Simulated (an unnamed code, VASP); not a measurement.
# PtSe2 in two plane-wave programs

Aim: how closely do two programs agree when they are given the same cell, functional and k mesh? The cell is taken from a series of runs on this material, whose earlier steps may have relaxed, scaled, displaced or heated it; both programs get it as it stands.

Program: the unnamed code. Level of theory: plane waves, with VASP 6.6.1 beside it; PBE, spin-orbit coupling. Results are calculated unless marked as measured.

### Step 1. The structure

The cell holds 6 atoms: 2 Pt and 4 Se. Its edges and angles: a = 3.710 Å, b = 3.710 Å, c = 40.900 Å, α = 90.0°, β = 90.0°, γ = 120.0°. Vacuum lies along c.

As a file:

```xyz
6
Lattice="3.7100 0.0000 0.0000 -1.8550 3.2129 0.0000 0.0000 0.0000 40.9000" Properties=species:S:1:pos:R:3
Pt    0.0000    0.0000   17.3574
Pt    1.8550    1.0710   23.5426
Se    0.0000    2.1419   18.6761
Se    1.8550    1.0710   16.0347
Se    0.0000    0.0000   24.8653
Se    0.0000    2.1419   22.2239
```

### Step 2. VASP: single point, PBE, spin-orbit coupling

With cell and atoms fixed, the geometry can't cause a difference; cores, projectors, grids and the points listed under the comparison can.

Lines of VASP's logs that name or quote its potential files are left out.

File INCAR:

```
SYSTEM = PtSe2
PREC = Accurate
ENCUT = 400
EDIFF = 1E-06
NELM = 200
ISMEAR = -1
SIGMA = 0.02
LREAL = .FALSE.
ALGO = Normal
GGA = PE
LNONCOLLINEAR = .TRUE.
MAGMOM = 0 0 0 0 0 0 0 0 0 0 0 0 0 0 0 0 0 0
NBANDS = 56
GGA_COMPAT = .FALSE.
LASPH = .TRUE.
LSORBIT = .TRUE.
LMAXMIX = 4
LORBIT = 11
LWAVE = .FALSE.
LCHARG = .FALSE.
ISIF = 2
LDIPOL = .TRUE.
IDIPOL = 3
DIPOL = 0.5 0.5 0.5
LVHAR = .TRUE.
EFERMI = MIDGAP
NELMDL = -8
KPAR = 2
```

File POSCAR:

```
PtSe2
1.0
    3.7099653742      0.0000000000      0.0000000000
   -1.8549826871      3.2129242612      0.0000000000
    0.0000000000      0.0000000000     40.9000000000
Pt Se
2 4
Direct
    0.0000000001      0.0000000000      0.4243874778
    0.6666666667      0.3333333334      0.5756125222
    0.3333333334      0.6666666667      0.4566293747
    0.6666666667      0.3333333334      0.3920469516
    0.0000000001      0.0000000000      0.6079530484
    0.3333333334      0.6666666667      0.5433706253
```

File KPOINTS:

```
Automatic mesh
0
Gamma
6 6 1
0 0 0
```

The projector-augmented-wave data sets are Pt and Se (PBE family, release 64).

Started as:

```
> mpirun -np 2 vasp_ncl
```

Numbers of over 12 decimals in the logs are rounded to 6 here.

What it wrote:

```text
[banner, memory and clock lines left out]
running    2 mpi-ranks, on    1 nodes
 distrk:  each k-point on    1 cores,    2 groups
 distr:  one band on    1 cores,    1 groups

 POSCAR found type information on POSCAR PtSe
 POSCAR found :  2 types and       6 ions
 LDA part: xc-table for (Slater+PW92), standard interpolation
 POSCAR, INCAR and KPOINTS ok, starting setup
 FFT: planning ... GRIDC
 FFT: planning ... GRID_SOFT
 FFT: planning ... GRID
 WAVECAR not read
 entering main loop
       N       E                     dE             d eps       ncg     rms          rms(c)
DAV:   1     0.331022878881E+03    0.33102E+03   -0.13016E+04   832   0.949E+02
DAV:   2     0.156525285776E+02   -0.31537E+03   -0.30231E+03  1144   0.200E+02
DAV:   3    -0.297582315447E+02   -0.45411E+02   -0.44654E+02   944   0.841E+01
DAV:   4    -0.310674270677E+02   -0.13092E+01   -0.12918E+01  1016   0.158E+01
DAV:   5    -0.310949826570E+02   -0.27556E-01   -0.27520E-01   960   0.223E+00
DAV:   6    -0.310957542817E+02   -0.77162E-03   -0.77145E-03  1016   0.394E-01
DAV:   7    -0.310957912714E+02   -0.36990E-04   -0.36989E-04  1048   0.763E-02
DAV:   8    -0.310957922439E+02   -0.97249E-06   -0.97239E-06   888   0.115E-02    0.197E+01
DAV:   9    -0.297243478478E+02    0.13714E+01   -0.91882E+00   816   0.254E+01    0.116E+01
DAV:  10    -0.294201016140E+02    0.30425E+00   -0.25769E+00   824   0.141E+01    0.594E+00
DAV:  11    -0.293622555239E+02    0.57846E-01   -0.19345E-01   864   0.254E+00    0.203E+00
DAV:  12    -0.293268277077E+02    0.35428E-01   -0.78809E-02   840   0.254E+00    0.435E-01
DAV:  13    -0.293282920936E+02   -0.14644E-02   -0.18114E-02   888   0.688E-01    0.272E-01
DAV:  14    -0.293282774731E+02    0.14621E-04   -0.60531E-04   920   0.156E-01    0.171E-01
[...]
DAV:  18    -0.293283568400E+02   -0.18570E-04   -0.25787E-06   712   0.737E-03    0.261E-03
DAV:  19    -0.293283668525E+02   -0.10012E-04   -0.65336E-07   568   0.409E-03    0.155E-03
DAV:  20    -0.293283802883E+02   -0.13436E-04   -0.64187E-07   584   0.263E-03    0.130E-03
DAV:  21    -0.293284009110E+02   -0.20623E-04   -0.13175E-06   576   0.302E-03    0.733E-04
DAV:  22    -0.293284095577E+02   -0.86467E-05   -0.36489E-07   608   0.161E-03    0.487E-04
DAV:  23    -0.293284149963E+02   -0.54387E-05   -0.12337E-07   536   0.950E-04    0.360E-04
DAV:  24    -0.293284209816E+02   -0.59853E-05   -0.19460E-07   544   0.113E-03    0.182E-04
DAV:  25    -0.293284219276E+02   -0.94604E-06   -0.12987E-08   512   0.398E-04
   1 F= -.29328422E+02 E0= -.29328422E+02  d E =-.156853E-12  mag=     0.0000    -0.0000     0.0000
```

OUTCAR, selected parts (step 2):

```text
ion  position               nearest neighbor table
   1  0.000  0.000  0.424-   3 2.52   3 2.52   3 2.52   4 2.52   4 2.52   4 2.52
   2  0.667  0.333  0.576-   6 2.52   6 2.52   6 2.52   5 2.52   5 2.52   5 2.52
   3  0.333  0.667  0.457-   1 2.52   1 2.52   1 2.52
   4  0.667  0.333  0.392-   1 2.52   1 2.52   1 2.52
   5  0.000  0.000  0.608-   2 2.52   2 2.52   2 2.52
   6  0.333  0.667  0.543-   2 2.52   2 2.52   2 2.52

  LATTYP: Found a hexagonal cell.
 ALAT       =     3.7099653742
 C/A-ratio  =    11.0243616516

 Subroutine GETGRP returns: Found 12 space group operations
 (whereof  6 operations were pure point group operations)

The static configuration has the point symmetry C_3v.
 The point group associated with its full space group is D_3d.

 Found      7 irreducible k-points:

   k-points           NKPTS =      7   k-points in BZ     NKDIM =      7   number of bands    NBANDS=     56

   dimension x,y,z NGX =    24 NGY =   24 NGZ =  270
   dimension x,y,z NGXF=    48 NGYF=   48 NGZF=  540

   ENCUT  =  400.0 eV  29.40 Ry    5.42 a.u.   6.05  6.05 66.70*2*pi/ulx,y,z

   NELECT =      44.0000    total number of electrons

 k-points in reciprocal lattice and weights: Automatic mesh
   0.00000000  0.00000000  0.00000000       0.028
   0.16666667  0.00000000  0.00000000       0.167
   0.33333333  0.00000000  0.00000000       0.167
   0.50000000 -0.00000000  0.00000000       0.083
   0.16666667  0.16666667  0.00000000       0.167
   0.33333333  0.16666667  0.00000000       0.333
   0.33333333  0.33333333  0.00000000       0.056

 dipolmoment           0.000000      0.000000      0.000000 electrons x Angstroem

 average (electrostatic) potential at core
       1 -77.0959       2 -77.0959       3 -60.9952       4 -60.9719       5 -60.9719
       6 -60.9952

 E-fermi :  -1.9250

 k-point     1 :       0.0000    0.0000    0.0000
  band No.  band energies     occupation
    ...
     40      -2.8434      1.00000
     41      -2.7418      1.00000
     42      -2.7418      1.00000
     43      -2.6664      1.00000
     44      -2.6664      1.00000
     45      -0.0226      0.00000
     46      -0.0226      0.00000
     47       0.0207      0.00000
     48       0.0207      0.00000
     49       0.0890      0.00000
    ...

 k-point     2 :       0.1667    0.0000    0.0000
  band No.  band energies     occupation
    ...
     40      -2.9371      1.00000
     41      -2.8366      1.00000
     42      -2.8366      1.00000
     43      -2.4976      1.00000
     44      -2.4976      1.00000
     45      -1.3523      0.00000
     46      -1.3523      0.00000
     47      -1.1326      0.00000
     48      -1.1326      0.00000
     49      -0.3222      0.00000
    ...

 k-point     3 :       0.3333    0.0000    0.0000
  band No.  band energies     occupation
    ...
     40      -3.8032      1.00000
     41      -3.4787      1.00000
     42      -3.4787      1.00000
     43      -3.1966      1.00000
     44      -3.1966      1.00000
     45      -1.2999      0.00000
     46      -1.2999      0.00000
     47      -0.7969      0.00000
     48      -0.7969      0.00000
     49      -0.3831      0.00000
    ...

  Total        2.2026238      2.2026238      1.3682167      0.0000000      0.0000000      0.0000000
  in kB        7.2386448      7.2386448      4.4964711      0.0000000      0.0000000      0.0000000
  external PRESSURE =       6.3245869 kB  Pullay stress =       0.0000000 kB

  energy-cutoff  :      400.00
  volume of cell :      487.52
      direct lattice vectors                 reciprocal lattice vectors
     3.709965374  0.000000000  0.000000000     0.269544295  0.155621471  0.000000000
    -1.854982687  3.212924261  0.000000000     0.000000000  0.311242942  0.000000000
     0.000000000  0.000000000 40.900000000     0.000000000  0.000000000  0.024449878

 POSITION                                       TOTAL-FORCE (eV/Angst)
 -----------------------------------------------------------------------------------
      0.00000      0.00000     17.35745         0.000000     -0.000000     -0.065496
      1.85498      1.07097     23.54255        -0.000000     -0.000000      0.065496
      0.00000      2.14195     18.67614         0.000000     -0.000000      0.012159
      1.85498      1.07097     16.03472         0.000000     -0.000000     -0.120638
      0.00000      0.00000     24.86528        -0.000000      0.000000      0.120638
      0.00000      2.14195     22.22386         0.000000      0.000000     -0.012159
 -----------------------------------------------------------------------------------
    total drift:                               -0.000000     -0.000000     -0.000000

  FREE ENERGIE OF THE ION-ELECTRON SYSTEM (eV)
  ---------------------------------------------------
  free  energy   TOTEN  =       -29.3284219276 eV

  energy  without entropy=      -29.3284219276  energy(sigma->0) =      -29.32842193

 vacuum level on the upper side and lower side of the slab         2.784         2.784

 Spin-Orbit-Coupling matrix elements
 Ion:    1  E_soc:     -0.7383734
 Ion:    2  E_soc:     -0.7383734
 Ion:    3  E_soc:     -0.0294351
 Ion:    4  E_soc:     -0.0295305
 Ion:    5  E_soc:     -0.0295305
 Ion:    6  E_soc:     -0.0294351

 total charge
# of ion       s       p       d       tot
------------------------------------------
    1        0.679   0.713   7.976   9.369
    2        0.679   0.713   7.976   9.369
    3        1.480   2.252   0.058   3.789
    4        1.477   2.253   0.056   3.786
    5        1.477   2.253   0.056   3.786
    6        1.480   2.252   0.058   3.789
--------------------------------------------------
tot          7.273  10.435  16.180  33.888

 magnetization (x)
# of ion       s       p       d       tot
------------------------------------------
    1        0.000   0.000  -0.000  -0.000
    2        0.000   0.000  -0.000  -0.000
    3        0.000   0.000   0.000   0.000
    4        0.000   0.000   0.000   0.000
    5        0.000  -0.000   0.000  -0.000
    6        0.000   0.000  -0.000   0.000
--------------------------------------------------
tot          0.000   0.000  -0.000   0.000

 magnetization (y)
# of ion       s       p       d       tot
------------------------------------------
    1        0.000   0.000   0.000   0.000
    2        0.000   0.000   0.000   0.000
    3       -0.000   0.000   0.000   0.000
    4        0.000  -0.000  -0.000  -0.000
    5        0.000   0.000  -0.000   0.000
    6       -0.000   0.000   0.000   0.000
--------------------------------------------------
tot          0.000   0.000  -0.000   0.000

 magnetization (z)
# of ion       s       p       d       tot
------------------------------------------
    1        0.000  -0.000   0.000   0.000
    2        0.000   0.000  -0.000  -0.000
    3       -0.000   0.000   0.000   0.000
    4        0.000   0.000   0.000   0.000
    5        0.000   0.000   0.000   0.000
    6        0.000  -0.000   0.000  -0.000
--------------------------------------------------
tot          0.000   0.000   0.000   0.000

[... 3 further parts left out ...]
```

### Step 3. The unnamed code: single point, PBE, spin-orbit coupling

The unnamed code runs on its fully relativistic PAW (standard-fr) files.

The same cell, functional, mesh and smearing now go to the unnamed code, which takes its cutoff from its data sets.

File input.yaml:

```yaml
crystal:
  lattice:
    - [3.7099653742, 0.0, 0.0]
    - [-1.8549826871, 3.2129242612, 0.0]
    - [0.0, 0.0, 40.9]
  atoms:
    - { symbol: Pt, position: [0.0, 0.0, 0.4243874778] }
    - { symbol: Se, position: [0.3333333333, 0.6666666667, 0.4566293747] }
    - { symbol: Se, position: [0.6666666667, 0.3333333333, 0.3920469516] }
    - { symbol: Pt, position: [0.6666666667, 0.3333333333, 0.5756125222] }
    - { symbol: Se, position: [0.0, 0.0, 0.6079530484] }
    - { symbol: Se, position: [0.3333333333, 0.6666666667, 0.5433706253] }
  periodic: [true, true, false]
kpoints:
  mp_grid: { grid: [6, 6, 1] }
  band_path:
    path:
      - [0.0, 0.0, 0.0]
      - [0.5, 0.0, 0.0]
      - [0.3333333333, 0.3333333333, 0.0]
      - [0.1, 0.1, 0.0]
      - [0.25, 0.0, 0.0]
      - [0.2, 0.0, 0.0]
    npoints: 1
hamiltonian:
  xc: pbe
scf:
  occupations: { method: fermi_dirac, width: 0.02 }
  n_extra_bands: 12
magnetization:
  noncollinear: true
  spin_orbit: true
output:
  eigenvalues: true
```

Started as:

```
> dft run input.yaml --threads 8 --pin off --max-ram 17510MiB --backend cpu --events-out ev --progress --plain --runs-dir out
```

What it wrote:

```text
scf.n_extra_bands = 12 over 100 filled bands (N_el = 100.0): the run solves 112 bands
Engine: dft, aarch64-unknown-linux-gnu
Pseudopotentials: kind: paw_fr
Pseudopotential: Pt, paw_fr, valence charge 18, recommended cutoff 420 eV (normal), Pt.paw#standard-fr
Pseudopotential: Se, paw_fr, valence charge 16, recommended cutoff 420 eV (normal), Se.paw#standard-fr
Functional definition: PBE
  parameter kappa = 0.804
  parameter beta = 0.066725
  exchange = pbe_x(kappa = kappa, mu = beta*pi^2/3)
  correlation = pbe_c(beta = beta)
non-collinear run that drives no moment, with spin-orbit: no starting moment large enough to seed its density (crystal.atoms[].spin), no starting occupations that ask for one, no magnetisation constraint and no magnetic field, so the semilocal B_xc is pinned to zero
Crystal: 6 atoms, lattice volume = 487.521 Å³
Basis set: ecut = 420 eV, 9557 PW (Γ)
Bands: 112, of which v1, the nominal top of the filled ones, is band 100 counted from 1 (99 counted from 0)
Symmetry: 12 space group operations + 12 with time reversal
Magnetic group: BNS 164.86 (UNI 1316), of the structure as read, at distance tolerance 7.9e-5 Å
k-points: 7 of 36
Projection manifold: j_resolved (fully-relativistic pseudo-atomic orbitals)
Non-local potential: Pt, projectors of the file, l = 0: 3, l = 1: 4, l = 2: 4, l = 3: 2
Non-local potential: Se, projectors of the file, l = 0: 2, l = 1: 4, l = 2: 6, l = 3: 2
PAW form: soft (Blöchl's): semilocal exchange-correlation on the pseudo side does not see the compensation charge
PAW one-centre angular grid: Pt, 590 points (default); XC on 64 Gauss nodes
PAW one-centre angular grid: Se, 590 points (default); XC on 96 Gauss nodes
Initial density: superposition of atomic densities (neutral atoms: chi_scale 0, normalization atom)
Initial wavefunctions: pseudopotential atomic-orbital guess
Functional: x = pbe(κ = 0.804, μ = 0.219515), c = pbe(β = 0.066725)
SCF iter   1: F=—  HF=-46996.175274 eV  |F-HF|=—  |Δ(HF+E_count)|=         —  Δρ=4.22e-2  dr2=9.22e0  dr2_m=0.00e0 (ungated)  ethr=3.10e-3  |M|=0.00e0 ∫|m|=0.00e0 μB  |m|>n=0.0e0 m-floor=0.0e0 τ_xc=0.0e0  β_m=0.30  ⟨swp⟩=15.1  Hψ=2609  notcnv=0
preconditioner: auto → Resta (q_TF=auto, 2.095 Å⁻¹)  ε∞=2.9  [insulator: Δε(μ)=1.416 eV  Ē_g=8.043 eV  σ=0.020 eV  W_gap=1.00  n_scr=80 (ndim 8)  ℏωp=11.2 eV  f_vac=0.701  D(μ)=0.00/eV (n_scr^D=0)  ε∞_Penn≈2.9  vacuum switching on, ρ_ref=4.7e-3 e/Å³]
spin=Noncollinear: Resta preconditioning applied to the charge; magnetization (m_x, m_y, m_z) channels mix plain (no charge-response kernel on spin).
SCF iter   2: F=—  HF=-46994.618275 eV  |F-HF|=—  |Δ(HF+E_count)|=    1.56e0  Δρ=1.63e-2  dr2=5.19e-1  dr2_m=0.00e0 (ungated)  ethr=3.10e-3  |M|=0.00e0 ∫|m|=0.00e0 μB  |m|>n=0.0e0 m-floor=0.0e0 τ_xc=0.0e0  β_m=0.32  ⟨swp⟩=3.1  Hψ=769  notcnv=0  defer=28
SCF iter   3: F=—  HF=-46994.566194 eV  |F-HF|=—  |Δ(HF+E_count)|=   5.21e-2  Δρ=1.14e-2  dr2=2.59e-1  dr2_m=0.00e0 (ungated)  ethr=5.19e-4  |M|=0.00e0 ∫|m|=0.00e0 μB  |m|>n=0.0e0 m-floor=0.0e0 τ_xc=0.0e0  β_m=0.66  ⟨swp⟩=2.0  Hψ=586  notcnv=0  defer=28
SCF iter   4: F=—  HF=-46994.536447 eV  |F-HF|=—  |Δ(HF+E_count)|=   2.97e-2  Δρ=9.15e-4  dr2=1.98e-2  dr2_m=0.00e0 (ungated)  ethr=2.59e-4  |M|=0.00e0 ∫|m|=0.00e0 μB  |m|>n=0.0e0 m-floor=0.0e0 τ_xc=0.0e0  β_m=0.63  ⟨swp⟩=3.3  Hψ=684  notcnv=0  defer=28
SCF iter   5: F=—  HF=-46994.536316 eV  |F-HF|=—  |Δ(HF+E_count)|=   1.31e-4  Δρ=7.13e-4  dr2=2.02e-2  dr2_m=0.00e0 (ungated)  ethr=1.98e-5  |M|=0.00e0 ∫|m|=0.00e0 μB  |m|>n=0.0e0 m-floor=0.0e0 τ_xc=0.0e0  β_m=0.63  ⟨swp⟩=3.0  Hψ=792  notcnv=0  defer=28
SCF iter   6: F=—  HF=-46994.535354 eV  |F-HF|=—  |Δ(HF+E_count)|=   9.62e-4  Δρ=2.17e-4  dr2=6.33e-4  dr2_m=0.00e0 (ungated)  ethr=1.98e-5  |M|=0.00e0 ∫|m|=0.00e0 μB  |m|>n=0.0e0 m-floor=0.0e0 τ_xc=0.0e0  β_m=0.68  ⟨swp⟩=2.7  Hψ=493  notcnv=0  defer=28
SCF iter   7: F=—  HF=-46994.535483 eV  |F-HF|=—  |Δ(HF+E_count)|=   1.29e-4  Δρ=8.46e-5  dr2=3.41e-5  dr2_m=0.00e0 (ungated)  ethr=6.33e-7  |M|=0.00e0 ∫|m|=0.00e0 μB  |m|>n=0.0e0 m-floor=0.0e0 τ_xc=0.0e0  β_m=0.79  ⟨swp⟩=3.1  Hψ=677  notcnv=0  defer=28
SCF iter   8: F=—  HF=-46994.535762 eV  |F-HF|=—  |Δ(HF+E_count)|=   2.79e-4  Δρ=1.65e-5  dr2=2.52e-6  dr2_m=0.00e0 (ungated)  ethr=3.41e-8  |M|=0.00e0 ∫|m|=0.00e0 μB  |m|>n=0.0e0 m-floor=0.0e0 τ_xc=0.0e0  β_m=0.82  ⟨swp⟩=3.3  Hψ=826  notcnv=0  defer=28
SCF iter   9: F=—  HF=-46994.535765 eV  |F-HF|=—  |Δ(HF+E_count)|=   2.40e-6  Δρ=4.14e-6  dr2=1.24e-7  dr2_m=0.00e0 (ungated)  ethr=2.52e-9  |M|=0.00e0 ∫|m|=0.00e0 μB  |m|>n=0.0e0 m-floor=0.0e0 τ_xc=0.0e0  β_m=0.85  ⟨swp⟩=3.4  Hψ=802  notcnv=0  defer=28
SCF iter  10: F=-46994.535765 eV  HF=-46994.535765 eV  |F-HF|=1.18e-8  |Δ(HF+E_count)|=   3.59e-7  Δρ=1.88e-6  dr2=3.85e-8  dr2_m=0.00e0 (ungated)  ethr=1.00e-10  |M|=0.00e0 ∫|m|=0.00e0 μB  |m|>n=0.0e0 m-floor=0.0e0 τ_xc=0.0e0  ⟨swp⟩=16.6  Hψ=1496  notcnv=0
SCF 1 converged in 10 iterations: F = -46994.535765 eV  dr2 = 3.85e-8
  greatest PAW one-centre occupation: 1.000 electrons in one spin orbital (limit 2), on the Pt atom at site 3 (counted from 0), in its partial waves of l = 0
NSCF: frozen V_eff on 6 k-points
SCF converged after 10 iterations
Magnetization: |M| = 0.0000 μB,  M = (+0.0000, +0.0000, +0.0000) μB
Absolute magnetization: 0.0000 μB (∫|m|)
  site 0: m = (+0.0000, +0.0000, +0.0000) μB, |m| = 0.0000 μB  (R = 1.04 Å)
  site 1: m = (+0.0000, +0.0000, +0.0000) μB, |m| = 0.0000 μB  (R = 1.04 Å)
  site 2: m = (+0.0000, +0.0000, +0.0000) μB, |m| = 0.0000 μB  (R = 1.04 Å)
  site 3: m = (+0.0000, +0.0000, +0.0000) μB, |m| = 0.0000 μB  (R = 1.04 Å)
  site 4: m = (+0.0000, +0.0000, +0.0000) μB, |m| = 0.0000 μB  (R = 1.04 Å)
  site 5: m = (+0.0000, +0.0000, +0.0000) μB, |m| = 0.0000 μB  (R = 1.04 Å)
Free energy (F): -46994.535765 eV
Harris-Foulkes:  -46994.535765 eV  (|F-HF|=1.18e-8)
Internal energy: -46994.535765 eV  (E = F + TS)
E sigma→0 (E₀):  -46994.535765 eV
Fermi energy:    -4.701302 eV
--- Per-component energies (eV) ---
  E_band       = -3709.557433
  E_kinetic    = 1746.949864
  E_local      = -504105.297416  (includes V_loc(G=0)·N_el)
  E_nonlocal   = -2004.616505
  E_hartree    = 250674.018899
  E_xc         = -940.294645
  E_vxc        = -998.322252  (∫ρ·V_xc dr)
  E_paw        = -26609.494687  (= ΣΔE_a)
  E_vpaw       = 303.627848  (= ΣTr[D̂ρ^β])
  E_aug_tail   = -0.002038  (compensation charges beyond the density's cutoff)
  E_ewald      = 234244.200763
  E_smearing   = -0.000000  (= −TS)
  E_closure    = 0.000000  (closes the sum)
  Σ components = -46994.535765   (vs F -46994.535765, Δ=0.00e0)
--- Band table (eV; the first three rows and the last of 7) ---
  k-point 0: bands = [... 96 lower, -5.5256, -5.5256, -5.4501, -5.4501, -2.7939, -2.7939, -2.7488, -2.7488, ... 8 higher]
  k-point 1: bands = [... 96 lower, -5.6162, -5.6162, -5.2786, -5.2786, -4.1218, -4.1218, -3.9006, -3.9006, ... 8 higher]
  k-point 2: bands = [... 96 lower, -6.2530, -6.2530, -5.9729, -5.9729, -4.0627, -4.0627, -3.5619, -3.5619, ... 8 higher]
  k-point 6: bands = [... 96 lower, -6.5404, -6.5404, -6.3993, -6.3993, -4.0595, -4.0595, -3.9035, -3.9035, ... 8 higher]
```

The job ended after 26 s (8 threads of Arm Neoverse V2, shared host; peak memory 4.1 GiB).

The column dr2 measures how far the density is from self-consistency, as an energy; F and HF (Harris–Foulkes) agree once it is small.

### Step 4. Differences

Known differences besides the potentials themselves: spin-orbit coupling enters by fully relativistic files in the unnamed code and inside the spheres in VASP; the unnamed code cuts the interaction across the vacuum, VASP repeats the sheet with a dipole correction (LDIPOL); the data sets hold 100 valence electrons in the unnamed code (on its fully relativistic PAW (standard-fr) files) and 44 in VASP; the cutoff is 420 eV in the unnamed code and 400 eV in VASP. Total energies have different zeros and are not compared.

Both answers:

| quantity | unnamed code | VASP | difference |
| --- | --- | --- | --- |
| gap on the k mesh (eV) | 1.157 | 1.145 | +0.012 |

A gap on the mesh is an upper bound, since the band edges may lie between its points. Where the cell holds vacuum, a pressure given here is an average over it and none of the material.

### Step 5. Outcome

- difference in gap on the k mesh (single point, PBE, spin-orbit coupling): 0.012 eV

In words: The difference in gap on the k mesh is 0.012 eV (single point, PBE, spin-orbit coupling), within the 0.08 eV picked in this series as the mark of a large difference. The data sets hold unlike numbers of valence electrons (100 in the unnamed code and 44 in VASP), so part of the differences may come from the potentials. How closely two codes agree says nothing of how well the functional describes the real material.

[Lines on the potential files, build, host, timing and source positions are cut from VASP's logs without a mark.]

[Logs are printed without paths, hosts, clocks, repeated set-up lines and the standing remarks that a program may print on its own settings, such as how far it seeks lower states.]

[Hosts, paths, dates, database ids (printed as entryN), source tags and the programs' standing remarks are cut or masked in the printed files.]

[VASP runs that did not converge can be left out without a line of their own.]
